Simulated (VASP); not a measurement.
# BeSe2 (I4/mmm) in VASP: further runs, part 2 of 2

VASP 6.6.1.

### Step 3. Relaxation of cell and atoms, PBEsol

This run uses another cell than the first one, of 13.83 Å³/atom, 0.805 times its volume.

INCAR reads:

```
PREC     = Accurate       # precision mode
ENCUT    = 600            # plane-wave cutoff, eV
EDIFF    = 1E-6           # SCF threshold, eV
ISMEAR   = 0              # smearing method
SIGMA    = 0.03           # smearing width, eV
LREAL    = F              # projectors in reciprocal space
LASPH    = T              # aspherical terms in the spheres
NELM     = 80             # most SCF steps
ALGO     = Normal         # electronic algorithm
ISIF     = 3              # what is computed and relaxed
LWAVE    = F              # write WAVECAR
LCHARG   = F              # write CHGCAR
GGA      = PS             # functional
IBRION   = 2              # ionic algorithm
NSW      = 80             # ionic steps
EDIFFG   = -0.02          # ionic threshold
```

KPOINTS reads:

```
Automatic mesh
0
Gamma
  8 8 8
```

POSCAR reads:

```
BeSe2
1.0
   -1.7939145521      1.7939145521      3.2242658298
    1.7939145521     -1.7939145521      3.2242658298
    1.7939145521      1.7939145521     -3.2242658298
Be Se
1 2
Direct
    0.0000000000      0.0000000000      0.0000000000
    0.3916642300      0.3916642300      0.0000000000
    0.6083357700      0.6083357700      0.0000000000
```

Potentials or basis: VASP PAW PBE potentials, release 64 (Be, Se).

Started as:

```console
$ cat potpaw_PBE.64/Be/POTCAR potpaw_PBE.64/Se/POTCAR > POTCAR
$ mpirun -np 1 vasp_std > vasp.out
```

OUTCAR:

```text
PREC = Accurate
   ENCUT = 600
   EDIFF = 1E-6
   ISMEAR = 0
   LREAL = F
   LASPH = T
   NELM = 80
   ISIF = 3
   GGA = PS
   IBRION = 2
   NSW = 80
   EDIFFG = -0.02

 ion  position               nearest neighbor table
   1  0.000  0.000  0.000-   2 2.53   3 2.53
   2  0.392  0.392  0.000-   3 1.40   1 2.53
   3  0.608  0.608  0.000-   2 1.40   1 2.53

  LATTYP: Found a body centered tetragonal cell.
 ALAT       =     3.5878291042
 C/A-ratio  =     1.7973352332

  Lattice vectors:

 A1 = (  -1.7939145521,   1.7939145521,   3.2242658298)
 A2 = (   1.7939145521,  -1.7939145521,   3.2242658298)
 A3 = (   1.7939145521,   1.7939145521,  -3.2242658298)

Analysis of symmetry for initial positions (statically):
=====================================================================
 Subroutine PRICEL returns:
 Original cell was already a primitive cell.

 Routine SETGRP: Setting up the symmetry group for a
 body centered tetragonal supercell.

 Subroutine GETGRP returns: Found 16 space group operations
 (whereof 16 operations were pure point group operations)
 out of a pool of 16 trial point group operations.

The static configuration has the point symmetry D_4h.

Analysis of symmetry for dynamics (positions and initial velocities):
=====================================================================
 Subroutine PRICEL returns:
 Original cell was already a primitive cell.

 Routine SETGRP: Setting up the symmetry group for a
 body centered tetragonal supercell.

 Subroutine GETGRP returns: Found 16 space group operations
 (whereof 16 operations were pure point group operations)
 out of a pool of 16 trial point group operations.

[... 163 lines left out ...]
  external PRESSURE =    2506.4960221 kB  Pullay stress =       0.0000000 kB
[... 38 lines left out ...]
 VOLUME and BASIS-vectors are now :
 -----------------------------------------------------------------------------
  energy-cutoff  :      600.00
  volume of cell :      191.00
      direct lattice vectors                 reciprocal lattice vectors
    -1.928352528  1.928352528 12.840806419     0.000000000  0.259288690  0.038938364
     1.928352528 -1.928352528 12.840806419     0.259288690  0.000000000  0.038938364
     1.928352528  1.928352528-12.840806419     0.259288690  0.259288690  0.000000000

 POSITION                                       TOTAL-FORCE (eV/Angst)
 -----------------------------------------------------------------------------------
      0.00000      0.00000      0.00000        -0.000000     -0.000000     -0.000000
      1.92835      1.92835     -2.29779         0.000000      0.000000      1.465658
      0.00000      0.00000     15.13859         0.000000      0.000000     -1.465658
 -----------------------------------------------------------------------------------
    total drift:                                0.000000     -0.000000      0.000000
[... 21 lines left out ...]
 VOLUME and BASIS-vectors are now :
 -----------------------------------------------------------------------------
  energy-cutoff  :      600.00
  volume of cell :      182.81
      direct lattice vectors                 reciprocal lattice vectors
    -1.921825618  1.921825618 12.373927239     0.000000000  0.260169287  0.040407543
     1.921825618 -1.921825618 12.373927239     0.260169287  0.000000000  0.040407543
     1.921825618  1.921825618-12.373927239     0.260169287  0.260169287  0.000000000

 POSITION                                       TOTAL-FORCE (eV/Angst)
 -----------------------------------------------------------------------------------
      0.00000      0.00000      0.00000        -0.000000     -0.000000     -0.000000
      0.00000      0.00000     10.45569         0.000000      0.000000      3.805036
      0.00000      0.00000     14.29217        -0.000000     -0.000000     -3.805036
 -----------------------------------------------------------------------------------
    total drift:                                0.000000      0.000000      0.000000
[... 682 lines left out ...]
  band No.  band energies     occupation
      1     -11.1859      2.00000
      2      -7.7449      2.00000
      3      -3.4942      2.00000
      4      -0.8339      2.00000
      5      -0.6713      2.00000
      6      -0.1728      2.00000
      7       2.5923      2.00000
      8       4.5828      0.00000
      9       5.4313      0.00000
     10       7.7901      0.00000
     11       7.9065      0.00000

 [... further k-points ...]

[... ionic steps 4 to 65 ...]

--------------------------------------- Ionic step       66  -------------------------------------------

 number of electron      13.9999999 magnetization

------------------------ aborting loop because EDIFF is reached ----------------------------------------
[... 69 lines left out ...]
--------------------------------------- Ionic step       68  -------------------------------------------

 number of electron      13.9999999 magnetization

 Free energy of the ion-electron system (eV)
  ---------------------------------------------------
  ext. energy  EPLUGINS =         0.00000000
  ---------------------------------------------------
  free energy    TOTEN  =       -10.89388967 eV

  energy without entropy =      -10.89272146  energy(sigma->0) =      -10.89330556

 E-fermi :   5.7057     XC(G=0): -10.3569

 val. band max:        5.6985105112   @ k =   0.3750   0.1250  -0.0000
 cond. band min:       5.7244271004   @ k =  -0.3750   0.5000   0.1250
 fundamental gap:      0.0259165892
 Fermi energy:         5.7056907374
[... 366 lines left out ...]
  FREE ENERGIE OF THE ION-ELECTRON SYSTEM (eV)
  ---------------------------------------------------
  free  energy   TOTEN  =       -10.8938896650 eV

  energy  without entropy=      -10.8927214615  energy(sigma->0) =      -10.89330556

 reached required accuracy - stopping structural energy minimisation
```

Run time: 13 min. Hardware: 1 thread of Intel Xeon 6975P-C (Granite Rapids), shared host; peak memory 0.25 GiB.

Results:

| Property | Result |
| --- | --- |
| Free energy | -10.8939 eV |
| Relaxed volume | 17.20 Å³/atom |
| Relaxed cell | a = 5.611 Å, b = 5.611 Å, c = 5.611 Å, α = 147.21°, β = 147.21°, γ = 47.05° |
| Space group after relaxing (to 0.05 Å) | I4/mmm (No. 139) |
| Energy gained by relaxing | 10535.2 meV/atom |
| Ionic steps | 68 |
| Pressure after relaxing | 0.0 GPa |
| Band gap on the k mesh | none (metal or under the smearing width) |

The path:
```csv
step,energy change (eV),largest force (eV/Å),pressure (GPa),volume (Å³)
1,0.0000,131.1472,250.65,41.50
3,-22.3609,3.8050,-11.94,182.81
5,-25.1633,8.1968,-1.08,161.64
7,-26.0303,0.8978,-8.94,165.21
9,-29.2509,10.4266,11.03,88.17
11,-30.5556,4.1315,11.35,73.04
13,-30.5447,2.3849,15.82,62.25
15,-30.5833,2.9866,14.56,64.71
17,-31.0832,0.4951,1.57,76.24
19,-31.0927,0.1327,0.09,78.39
21,-31.1247,0.2844,0.28,78.46
23,-31.1591,0.4969,-0.04,78.81
25,-31.1701,0.0662,-1.48,79.55
27,-31.2093,0.1601,-1.32,76.53
29,-31.3537,1.3916,1.72,63.15
31,-30.5437,6.2066,23.63,45.69
33,-30.5467,6.1424,23.73,45.56
35,-30.5515,5.8930,24.23,45.03
37,-30.5650,5.8319,24.01,45.07
39,-30.6240,5.5681,23.05,45.24
41,-30.8354,4.6260,19.47,45.93
43,-31.3644,1.9241,8.67,48.73
45,-31.5708,0.0134,-0.79,52.40
47,-31.5710,0.0630,-0.46,52.21
49,-31.5736,0.0814,-0.01,51.83
51,-31.5784,0.2394,1.57,50.32
53,-31.5820,0.2000,1.59,50.18
55,-31.5891,0.0343,1.97,49.55
57,-31.5957,0.0475,0.76,50.26
59,-31.5971,0.1216,-0.08,50.77
61,-31.5993,0.1178,-0.03,50.88
63,-31.6052,0.0164,0.10,51.38
65,-31.6054,0.0274,0.19,51.54
67,-31.6055,0.0153,-0.19,51.72
68,-31.6055,0.0019,-0.02,51.60
```

Final structure:
```yaml
crystal:
  lattice:
    - [-1.58356, 1.58356, 5.14417]
    - [1.58356, -1.58356, 5.14417]
    - [1.58356, 1.58356, -5.14417]
  atoms:
    - { symbol: Be, position: [0.00000, 0.00000, 0.00000] }
    - { symbol: Se, position: [0.37502, 0.37502, 0.00000] }
    - { symbol: Se, position: [0.62498, 0.62498, 0.00000] }
```

Caveat: the volume moved by over 15 % at a fixed basis, so the end points are rough; the PAW data sets were made with another functional, which shifts forces and pressure a little.
